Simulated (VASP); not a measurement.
The cell holds one BaO (rock salt) (110) slab, with vacuum along c, ions free to move until forces fall under 0.03 eV/Å, no reconstruction beyond this cell, dipole correction on. Ionisation potential and electron affinity count from the cell's own band edges, surface states included.

```
CELL_PARAMETERS angstrom
      3.97003     0.00000     0.00000
      0.00000     5.61448     0.00000
      0.00000     0.00000    27.11175
ATOMIC_POSITIONS crystal
  Ba 0.00000 0.00000 0.31775
  Ba 0.50000 0.50000 0.38673
  Ba 0.00000 0.00000 0.46407
  Ba 0.50000 0.50000 0.53593
  Ba 0.00000 0.00000 0.61327
  Ba 0.50000 0.50000 0.68225
  O  0.50000 0.00000 0.37700
  O  0.00000 0.50000 0.32859
  O  0.50000 0.00000 0.52713
  O  0.00000 0.50000 0.47287
  O  0.50000 0.00000 0.67141
  O  0.00000 0.50000 0.62300
```

All values below come from PBE GGA, VASP's PBE PAW potentials (set 64) (plane waves; VASP). Numerical set-up: 450 eV cut-off, 5×4×1 Γ-centred mesh, Gaussian smearing of 0.050 eV, potentials Ba_sv O.

```json
{
 "surface_energy": "0.67 J/m²",
 "ionisation_potential": "2.75 eV",
 "electron_affinity": "1.11 eV"
}
```

The cell is a thin slab with vacuum, built from BaO (rock salt): (110) face.
